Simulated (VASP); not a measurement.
# YB4 (P-43m) in VASP: further runs

Runs on YB4. Level: PBE. Tasks: single point, relaxation of cell and atoms.

All numbers are computed with VASP 6.6.1; they aren't measurements. Logs are shortened: lines on timing, memory, paths and dates and some standing lists are left out, and cuts for length are marked.

## 1. The cell of the first run

It takes space group P-43m (No. 215, cubic). Conventional cell: a = 4.107 Å, b = 4.107 Å, c = 4.107 Å, α = 90.00°, β = 90.00°, γ = 90.00°. Y (site symmetry -43m) has 4 B at 2.51 Å as nearest neighbours. B (site symmetry 3m) has 3 B at 1.71 Å as nearest neighbours.

The cell was built by a generator and needn't be a form met in nature.

## 2. Single point, PBE (species swapped into the SnI4 type (P-43m, No. 215))

Input file INCAR:

```
SYSTEM = YB4
  ALGO = Normal
  EDIFF = 1E-6
  ENCUT = 520
  GGA = PE
  ISIF = 2
  ISMEAR = 0
  LASPH = .TRUE.
  LCHARG = .FALSE.
  LREAL = .FALSE.
  LWAVE = .FALSE.
  NBANDS = 20
  NELM = 100
  PREC = Accurate
  SIGMA = 0.1
```

Input file KPOINTS:

```
k-points
0
G
  10 10 10
  0 0 0
```

Input file POSCAR:

```
YB4
1.0
    4.1067684516      0.0000000000      0.0000000000
    0.0000000000      4.1067684516      0.0000000000
    0.0000000000      0.0000000000      4.1067684516
Y B
1 4
Direct
    0.0000000000      0.0000000000      0.0000000000
    0.3524652466      0.3524652466      0.3524652466
    0.6475347534      0.6475347534      0.3524652466
    0.3524652466      0.6475347534      0.6475347534
    0.6475347534      0.3524652466      0.6475347534
```

Potentials or basis: VASP PAW PBE potentials, release 64 (Y_sv, B).

The run is started by

```bash
cat potpaw_PBE.64/Y_sv/POTCAR potpaw_PBE.64/B/POTCAR > POTCAR
mpirun -np 1 vasp_std > vasp.out
```

OUTCAR:

```text
SYSTEM = YB4
   EDIFF = 1E-6
   ENCUT = 520
   GGA = PE
   ISIF = 2
   ISMEAR = 0
   LASPH = .TRUE.
   LREAL = .FALSE.
   NELM = 100
   PREC = Accurate

 ion  position               nearest neighbor table
   1  0.000  0.000  0.000-   2 2.51   3 2.51   4 2.51   5 2.51
   2  0.352  0.352  0.352-   3 1.71   4 1.71   5 1.71   1 2.51
   3  0.648  0.648  0.352-   2 1.71   4 1.71   5 1.71   1 2.51
   4  0.352  0.648  0.648-   2 1.71   3 1.71   5 1.71   1 2.51
   5  0.648  0.352  0.648-   2 1.71   3 1.71   4 1.71   1 2.51

  LATTYP: Found a simple cubic cell.
 ALAT       =     4.1067684516

  Lattice vectors:

 A1 = (   4.1067684516,   0.0000000000,   0.0000000000)
 A2 = (   0.0000000000,   4.1067684516,   0.0000000000)
 A3 = (   0.0000000000,   0.0000000000,   4.1067684516)

Analysis of symmetry for initial positions (statically):
=====================================================================
 Subroutine PRICEL returns:
 Original cell was already a primitive cell.

 Routine SETGRP: Setting up the symmetry group for a
 simple cubic supercell.

 Subroutine GETGRP returns: Found 24 space group operations
 (whereof 24 operations were pure point group operations)
 out of a pool of 48 trial point group operations.

The static configuration has the point symmetry T_d .

Analysis of symmetry for dynamics (positions and initial velocities):
=====================================================================
 Subroutine PRICEL returns:
 Original cell was already a primitive cell.

 Routine SETGRP: Setting up the symmetry group for a
 simple cubic supercell.

 Subroutine GETGRP returns: Found 24 space group operations
 (whereof 24 operations were pure point group operations)
 out of a pool of 48 trial point group operations.

The dynamic configuration has the point symmetry T_d .

 Subroutine INISYM returns: Found 24 space group operations
 (whereof 24 operations are pure point group operations),
 and found     1 'primitive' translations

----------------------------------------------------------------------------------------

                                     Primitive cell

  volume of cell :      69.2629

  direct lattice vectors                    reciprocal lattice vectors
     4.106768452  0.000000000  0.000000000     0.243500458  0.000000000  0.000000000
     0.000000000  4.106768452  0.000000000     0.000000000  0.243500458  0.000000000
[... 93 lines left out ...]
   EDIFFG = 0.1E-04   stopping-criterion for IOM
   NSW    =      0    number of steps for IOM
   IBRION =     -1    ionic relax: 0-MD 1-quasi-New 2-CG
   NFREE  =      0    steps in history (QN), initial steepest desc. (CG)
   ISIF   =      2    stress and relaxation
   ISYM   =      2    0-nonsym 1-usesym 2-fastsym
   POTIM  = 0.5000    time-step for ionic-motion
   TEBEG  =    0.0;   TEEND  =   0.0 temperature during run
   PSTRESS=    0.0 pullay stress
   NELECT =      23.0000    total number of electrons
   NUPDOWN=      -1.0000    fix difference up-down
   EMIN   =  10.00;   EMAX   =-10.00  energy-range for DOS
   EFERMI =   0.00;   METHOD = LEGACY
   ISMEAR =     0;   SIGMA  =   0.10  broadening in eV -4-tet -1-fermi 0-gaus
   EFERMI_NEDOS =   21; number of points for ismear=-14 and -15
   IALGO  =     38    algorithm
   IMIX   =      4    mixing-type and parameters
     AMIX     =   0.40;   BMIX     =  1.00
     AMIX_MAG =   1.60;   BMIX_MAG =  1.00
  volume/ion in A,a.u.               =      13.85        93.48
  Fermi-wavevector in a.u.,A,eV,Ry     =   1.133663  2.142312 17.486090  1.285191
  Thomas-Fermi vector in A             =   2.270366
   LORBIT       =      0    0 simple, 1 ext, 2 COOP (PROOUT), +10 PAW based schemes
   GGA     = PE    functional components
   LHFCALC =     F    Hartree Fock is set to
   AEXX    =    0.0000 exact exchange contribution
   IVDW    =     0    specifies the selected vdW correction
   LEPSILON=     F    determine dielectric tensor
   LRPA    =     F    only Hartree local field effects (RPA)
 non-spin polarized calculation
 Gauss-broadening in eV      SIGMA  =   0.10
  energy-cutoff  :      520.00
  volume of cell :       69.26
 maximum number of plane-waves:      1888
 NGX is ok and might be reduce to    32
   NGX = 15   NGY = 15   NGZ = 15

 number of electron      22.9999999 magnetization

 Free energy of the ion-electron system (eV)
  ---------------------------------------------------
  ext. energy  EPLUGINS =         0.00000000
  ---------------------------------------------------
  free energy    TOTEN  =       -27.89625077 eV

  energy without entropy =      -27.88143620  energy(sigma->0) =      -27.88884348

 E-fermi :   2.8402     XC(G=0): -10.1161

 val. band max:        2.8267784901   @ k =   0.4000   0.1000   0.1000
 cond. band min:       2.8763642756   @ k =   0.2000   0.2000   0.2000
 fundamental gap:      0.0495857855
 Fermi energy:         2.8402129480

 k-point     1 :       0.0000    0.0000    0.0000
  band No.  band energies     occupation
      1     -38.6698      2.00000
      2     -18.6756      2.00000
      3     -18.6756      2.00000
      4     -18.6756      2.00000
      5     -10.1386      2.00000
      6      -1.8224      2.00000
[... 541 lines left out ...]
     19       8.5282      0.00000
     20      10.8820      0.00000

 [... further k-points ...]

------------------------ aborting loop because EDIFF is reached ----------------------------------------

  FORCE on cell =-STRESS in cart. coord.  units (eV):
  Direction    XX          YY          ZZ          XY          YZ          ZX
  --------------------------------------------------------------------------------------
  -------------------------------------------------------------------------------------
  Total       -0.0118104     -0.0118104     -0.0118104      0.0000000      0.0000000      0.0000000
  in kB       -0.2731969     -0.2731969     -0.2731969      0.0000000      0.0000000      0.0000000
  external PRESSURE =      -0.2731969 kB  Pullay stress =       0.0000000 kB

 VOLUME and BASIS-vectors are now :
 -----------------------------------------------------------------------------
  energy-cutoff  :      520.00
  volume of cell :       69.26
      direct lattice vectors                 reciprocal lattice vectors
     4.106768452  0.000000000  0.000000000     0.243500458  0.000000000  0.000000000
     0.000000000  4.106768452  0.000000000     0.000000000  0.243500458  0.000000000
     0.000000000  0.000000000  4.106768452     0.000000000  0.000000000  0.243500458

 POSITION                                       TOTAL-FORCE (eV/Angst)
 -----------------------------------------------------------------------------------
      0.00000      0.00000      0.00000         0.000000     -0.000000     -0.000000
      1.44749      1.44749      1.44749        -0.012259     -0.012259     -0.012259
      2.65928      2.65928      1.44749         0.012259      0.012259     -0.012259
      1.44749      2.65928      2.65928        -0.012259      0.012259      0.012259
      2.65928      1.44749      2.65928         0.012259     -0.012259      0.012259
 -----------------------------------------------------------------------------------
    total drift:                               -0.000000     -0.000000      0.000000

  FREE ENERGIE OF THE ION-ELECTRON SYSTEM (eV)
  ---------------------------------------------------
  free  energy   TOTEN  =       -27.8962507692 eV

  energy  without entropy=      -27.8814361995  energy(sigma->0) =      -27.88884348
```

OSZICAR:

```text
N       E                     dE             d eps       ncg     rms          rms(c)
DAV:   1     0.631763300539E+02    0.63176E+02   -0.10583E+04  2240   0.103E+03
DAV:   2    -0.266582571988E+02   -0.89835E+02   -0.87410E+02  2880   0.217E+02
DAV:   3    -0.308919490386E+02   -0.42337E+01   -0.41692E+01  3344   0.351E+01
DAV:   4    -0.309966744562E+02   -0.10473E+00   -0.10430E+00  3072   0.485E+00
DAV:   5    -0.309988253760E+02   -0.21509E-02   -0.21506E-02  3144   0.611E-01    0.238E+01
DAV:   6    -0.279313930251E+02    0.30674E+01   -0.79790E+00  2520   0.115E+01    0.213E+01
DAV:   7    -0.278977490557E+02    0.33644E-01   -0.17432E+00  3176   0.546E+00    0.134E+01
DAV:   8    -0.279325783885E+02   -0.34829E-01   -0.52839E-01  2608   0.302E+00    0.196E+00
DAV:   9    -0.278970408372E+02    0.35538E-01   -0.21136E-01  2464   0.178E+00    0.311E-01
DAV:  10    -0.278966971121E+02    0.34373E-03   -0.86660E-03  2648   0.489E-01    0.413E-01
DAV:  11    -0.278962458362E+02    0.45128E-03   -0.24690E-03  2660   0.271E-01    0.730E-02
DAV:  12    -0.278962667797E+02   -0.20943E-04   -0.26098E-04  3224   0.758E-02    0.604E-02
DAV:  13    -0.278962524665E+02    0.14313E-04   -0.39229E-05  2672   0.302E-02    0.318E-02
DAV:  14    -0.278962508085E+02    0.16580E-05   -0.80920E-06  3148   0.152E-02    0.347E-03
DAV:  15    -0.278962507692E+02    0.39272E-07   -0.34496E-07  1536   0.336E-03
   1 F= -.27896251E+02 E0= -.27888843E+02  d E =-.148146E-01
```

stdout:

```text
POSCAR found type information on POSCAR Y B
 POSCAR found :  2 types and       5 ions
 scaLAPACK will be used
 LDA part: xc-table for (Slater+PW92), standard interpolation
 POSCAR, INCAR and KPOINTS ok, starting setup
 FFT: planning ... GRIDC
 FFT: planning ... GRID_SOFT
 FFT: planning ... GRID
 WAVECAR not read
 entering main loop
```

Run time: 48 s. Hardware: 1 thread of Intel Xeon Platinum 8488C (Sapphire Rapids), shared host; peak memory 0.22 GiB.

Results:

```yaml
Free_energy: -27.8963 eV
Pressure: 0.0 GPa
Largest_force: 0.021 eV/Å
Band_gap_on_the_k_mesh: none (metal or under the smearing width)
```

Forces in eV/Å, atoms in the order of the input:
```
Y    0.000  0.000  0.000
B   -0.012 -0.012 -0.012
B    0.012  0.012 -0.012
B   -0.012  0.012  0.012
B    0.012 -0.012  0.012
```

(Part 1 of 2 ends here.)
